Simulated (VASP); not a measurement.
Method: LDA (Ceperley-Alder, Perdew-Zunger), VASP's LDA PAW potentials (set 64) (plane waves; VASP). Each cell was relaxed at this level, without spin-orbit coupling.

Question: Which of these comes out without a gap?
A) MgTe, P6_3mc (186)
B) MgS, Fm-3m (225)
C) Mo, Im-3m (229)
D) ZrS2, P-3m1 (164)

Answer: C, Mo, Im-3m (229). The others have gaps of 2.45 eV (MgTe, P6_3mc (186)), 2.66 eV (MgS, Fm-3m (225)), 0.45 eV (ZrS2, P-3m1 (164)).
